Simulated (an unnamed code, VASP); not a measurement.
# SnO2 (amorphous SnO2): VASP beside the unnamed code, part 2 of 2

Wanted: the spread between two codes on one cell, functional and k mesh. Of the first pair: The structure shown is the start of the unnamed-code relaxation below; VASP solves that cell, so the two are compared at the walk's first step.

VASP 6.6.1 and the unnamed code.

So far. Step 3 (VASP: single point, r2SCAN, start cell, pair 1): The run ends at a pressure of 14.58 GPa, with forces up to 1.3 eV/Å.

## Step 4: Side by side

Known differences besides the potentials themselves: VASP keeps PBE cores, the unnamed code makes them for the functional; the cutoff is 500 eV in the unnamed code and 580 eV in VASP (PREC = Accurate, projectors in real space). Total energies have different zeros and are not compared.

Forces on 7 of the 72 atoms, those with the largest forces and the largest differences (eV/Å; atoms numbered as in POSCAR):

| atom | unnamed code x, y, z | VASP x, y, z |
| --- | --- | --- |
| Sn16 | 0.280, 0.892, -0.274 | 0.301, 1.013, -0.289 |
| O37 | 0.712, 0.208, 0.106 | 0.837, 0.229, 0.119 |
| O42 | -0.429, -0.530, 0.870 | -0.496, -0.626, 1.015 |
| O47 | 0.247, -0.861, -0.004 | 0.282, -0.978, -0.002 |
| O58 | -0.295, 0.566, 0.520 | -0.340, 0.638, 0.599 |
| O60 | 0.067, -0.388, -0.890 | 0.082, -0.441, -1.042 |
| O62 | 0.263, -0.283, -0.554 | 0.291, -0.331, -0.637 |

The forces differ by 37 meV/Å r.m.s., which is 12.8 % of the r.m.s. force of 0.291 eV/Å (both taken over all components).

## Step 5: unnamed code: relaxation, r2SCAN

This run makes the geometry at which the two programs are then compared.

The structure compared here is the end of the unnamed-code relaxation.

This is the run of step 2 again, met here at its other cell.

## Step 6: VASP: single point, r2SCAN, relaxed atoms in a fixed cell, pair 2

The same cell, functional, mesh and smearing now go to VASP, with its own data sets.

The input, INCAR:

```
SYSTEM = SnO2
PREC = Accurate
ENCUT = 660
EDIFF = 1E-06
NELM = 120
ISMEAR = -1
SIGMA = 0.05
LREAL = Auto
ALGO = Normal
METAGGA = R2SCAN
LASPH = .TRUE.
NBANDS = 368
LORBIT = 11
LWAVE = .FALSE.
LCHARG = .FALSE.
ISIF = 2
GGA_COMPAT = .FALSE.
EFERMI = MIDGAP
LMIXTAU = .TRUE.
NCORE = 2
```

The input, POSCAR:

```
SnO2
1.0
    9.4763700000      0.0181000000      0.1341200000
    0.0181000000      9.5752800000     -0.2594200000
    0.1341200000     -0.2594200000      9.7010200000
Sn O
24 48
Direct
    0.7286000000      0.6822200000      0.3324300000
    0.0630300000      0.2739100000      0.4606100000
    0.5273100000      0.1637900000      0.0727200000
    0.7591900000      0.4636200000      0.5698400000
    0.2404200000      0.7020200000      0.3438000000
    0.4651000000      0.7062400000      0.6039800000
    0.9900600000      0.1886800000      0.9471200000
    0.1943700000      0.4553200000      0.7588900000
    0.1939000000      0.0507400000      0.1694800000
    0.5711600000      0.9911800000      0.4911600000
    0.8462100000      0.0369400000      0.2663200000
    0.9813100000      0.7338800000      0.0985000000
    0.8293600000      0.5214400000      0.9285800000
    0.0011100000      0.6826200000      0.6279700000
    0.2873000000      0.8366900000      0.8834800000
    0.3911300000      0.2901100000      0.4245900000
    0.4856300000      0.8655000000      0.1464300000
    0.1861200000      0.9908000000      0.5904900000
    0.4693200000      0.5418800000      0.0632500000
    0.1236900000      0.4357700000      0.1672800000
    0.7360600000      0.8974000000      0.8380800000
    0.8127700000      0.1364800000      0.6433400000
    0.5168800000      0.3713500000      0.7777100000
    0.7608800000      0.3748300000      0.2125100000
    0.8710700000      0.5506600000      0.7332300000
    0.6008100000      0.9558100000      0.2877200000
    0.3599700000      0.0024200000      0.0312600000
    0.3573800000      0.3648800000      0.6400800000
    0.6309100000      0.9634300000      0.0155600000
    0.3855700000      0.1638800000      0.2378400000
    0.8301900000      0.7423000000      0.9535300000
    0.7110400000      0.1749300000      0.1991700000
    0.3495900000      0.4600400000      0.8989500000
    0.8852300000      0.8449800000      0.6949700000
    0.6202300000      0.5156900000      0.9157600000
    0.3827400000      0.9043800000      0.5462400000
    0.5582600000      0.2029900000      0.4931500000
    0.0547900000      0.3151200000      0.8073600000
    0.8379100000      0.3325200000      0.0089600000
    0.8595500000      0.8292500000      0.2488800000
    0.5524200000      0.3711200000      0.1423000000
    0.6424000000      0.0133400000      0.6897200000
    0.4812500000      0.8028000000      0.7840700000
    0.0524200000      0.0823100000      0.3307400000
    0.1419600000      0.8490400000      0.0472000000
    0.8677800000      0.6182300000      0.4757000000
    0.3558100000      0.6008700000      0.4677600000
    0.4999400000      0.2037800000      0.8832300000
    0.1182100000      0.8057800000      0.5020300000
    0.2508300000      0.1556900000      0.4943700000
    0.1611200000      0.2420600000      0.0677300000
    0.7160400000      0.3178500000      0.7172600000
    0.9678100000      0.0433200000      0.0876800000
    0.1845100000      0.6743300000      0.7589800000
    0.3008600000      0.8825900000      0.2708500000
    0.7862700000      0.0223800000      0.4623800000
    0.8475900000      0.0836400000      0.8408700000
    0.1878200000      0.9852200000      0.7920500000
    0.9626800000      0.3492600000      0.2690900000
    0.0904100000      0.4739400000      0.5802000000
    0.3008000000      0.5467600000      0.1866400000
    0.0424300000      0.5439900000      0.9968400000
    0.6639000000      0.4742700000      0.3798900000
    0.5744400000      0.5363300000      0.6503600000
    0.0627300000      0.6344900000      0.2624200000
    0.5557100000      0.6810200000      0.2117700000
    0.0199700000      0.1214000000      0.6059000000
    0.8089100000      0.5715800000      0.1552000000
    0.6265900000      0.7787100000      0.4936500000
    0.8555400000      0.2890500000      0.4963900000
    0.3981700000      0.7286000000      0.0142400000
    0.2152600000      0.3682200000      0.3492200000
```

The input, KPOINTS:

```
Automatic mesh
0
Gamma
1 1 1
0 0 0
```

PAW data sets: Sn_d and O (PBE family, release 64).

Started as:

```sh
> mpirun -np 8 vasp_gam
```

Numbers of over 12 decimals in the logs are rounded to 6 here.

What it wrote:

```text
[banner, memory and clock lines left out]
running    8 mpi-ranks, on    1 nodes
[...]
[... a notice as in an earlier step ...]

 LDA part: xc-table for (None), standard interpolation
 POSCAR, INCAR and KPOINTS ok, starting setup
[...]
entering main loop
       N       E                     dE             d eps       ncg     rms          rms(c)
DAV:   1     0.195975701875E+05    0.19598E+05   -0.28232E+05   760   0.364E+03
DAV:   2     0.436152357058E+04   -0.15236E+05   -0.14507E+05   736   0.117E+03
DAV:   3    -0.373669691537E+03   -0.47352E+04   -0.44205E+04   768   0.437E+02
DAV:   4    -0.117548189861E+04   -0.80181E+03   -0.77817E+03   848   0.188E+02
[...]
DAV:  22    -0.994575886840E+03   -0.11790E-04   -0.46578E-06   656   0.995E-03    0.348E-03
DAV:  23    -0.994575907988E+03   -0.21149E-04   -0.66368E-06   640   0.808E-03    0.177E-03
DAV:  24    -0.994575908645E+03   -0.65693E-06   -0.26398E-06   488   0.643E-03
   1 F= -.99457591E+03 E0= -.99457590E+03  d E =-.981198E-05
```

Parts of OUTCAR (step 6):

```text
 POSITION                                       TOTAL-FORCE (eV/Angst)
 -----------------------------------------------------------------------------------
      6.96142      6.45940      3.14565         0.024965      0.021752      0.011666
      0.66403      2.50441      4.40578         0.013619      0.004784      0.023624
      5.00970      1.55901      0.73369         0.039530     -0.009591      0.037505
      7.27918      4.30520      5.50958         0.008489      0.005467     -0.011409
      2.33713      6.63720      3.18534         0.002690     -0.001570     -0.010970
      4.50125      6.61418      5.73839         0.019754     -0.014678      0.007141
      9.51262      1.57888      9.27187         0.008271     -0.027418     -0.031810
      1.95195      4.16646      7.26996         0.001013     -0.014177      0.039727
      1.86112      0.44539      1.65697         0.012082      0.014055      0.017285
      5.49634      9.37375      4.58423         0.001593      0.000967      0.024396
      8.05539      0.29994      2.68749         0.002781      0.013868      0.018760
      9.32575      7.01932      0.89678        -0.031416      0.001681      0.035705
      7.99330      4.76705      8.98413        -0.016390     -0.015785     -0.021162
      0.10710      6.37339      5.91501         0.020713     -0.022982     -0.027190
[...]
-----------------------------------------------------------------------------------
    total drift:                               -0.003422      0.004037      0.028738

  FREE ENERGIE OF THE ION-ELECTRON SYSTEM (eV)
  ---------------------------------------------------
  free  energy   TOTEN  =      -994.5759086453 eV

  energy  without entropy=     -994.5758988333  energy(sigma->0) =     -994.57590374

[... 1 further part left out ...]
```

The run ends at a pressure of 6.03 GPa, with forces up to 0.13 eV/Å.

## Step 7: Side by side

What differs besides the data sets and the points named for the pairs above, as far as they apply: the cutoff is 500 eV in the unnamed code and 660 eV in VASP (PREC = Accurate, projectors in real space). Total energies have different zeros and are not compared.

Compared:

| quantity | unnamed code | VASP | difference |
| --- | --- | --- | --- |
| pressure (GPa) | 5.04 | 6.03 | -0.99 |
| gap on the k mesh (eV) | 1.293 | 1.280 | +0.013 |

Forces on 7 of the 72 atoms, those with the largest forces and the largest differences (eV/Å; atoms numbered as in POSCAR):

| atom | unnamed code x, y, z | VASP x, y, z |
| --- | --- | --- |
| Sn16 | -0.021, -0.021, 0.009 | 0.015, 0.092, -0.024 |
| O32 | -0.004, -0.021, -0.003 | -0.051, -0.063, -0.014 |
| O37 | 0.013, -0.010, 0.004 | 0.118, 0.015, 0.051 |
| O43 | 0.002, -0.002, -0.003 | 0.065, 0.040, 0.072 |
| O47 | -0.002, 0.007, -0.006 | 0.001, -0.100, 0.001 |
| O58 | 0.004, -0.013, 0.011 | -0.039, 0.039, 0.063 |
| O72 | -0.005, 0.011, -0.003 | 0.003, 0.073, -0.057 |

The forces differ by 30 meV/Å r.m.s., where the r.m.s. force is 0.010 eV/Å in the unnamed code and 0.031 eV/Å in VASP: the atoms lie near their places of rest in the unnamed code, so a percentage would say little (all taken over all components). A gap on the mesh is an upper bound, since the band edges may lie between its points.

## Step 8: What came out

```
r.m.s. force difference (single point, r2SCAN, start cell, pair 1)                    : 13 % of the r.m.s. force
r.m.s. force difference (single point, r2SCAN, relaxed atoms in a fixed cell, pair 2) : 30 meV/Å
difference in pressure (single point, r2SCAN, relaxed atoms in a fixed cell, pair 2)  : -0.99 GPa
```

In words: The r.m.s. force difference is 13 % of the r.m.s. force (single point, r2SCAN, start cell, pair 1), beyond the 3 % picked in this series as the mark of a large difference. What causes the difference of the single point, r2SCAN, start cell, pair 1 pair stays open here. What causes the difference of the single point, r2SCAN, relaxed atoms in a fixed cell, pair 2 pair stays open here. How closely two codes agree says nothing of how well the functional describes the real material.

[Lines on the potential files, build, host, timing and source positions are cut from VASP's logs without a mark.]

[Logs are printed without paths, hosts, clocks, repeated set-up lines and the standing remarks that a program may print on its own settings, such as how far it seeks lower states.]

[Hosts, paths, dates, database ids (printed as entryN), source tags and the programs' standing remarks are cut or masked in the printed files.]

[VASP runs that did not converge can be left out without a line of their own.]
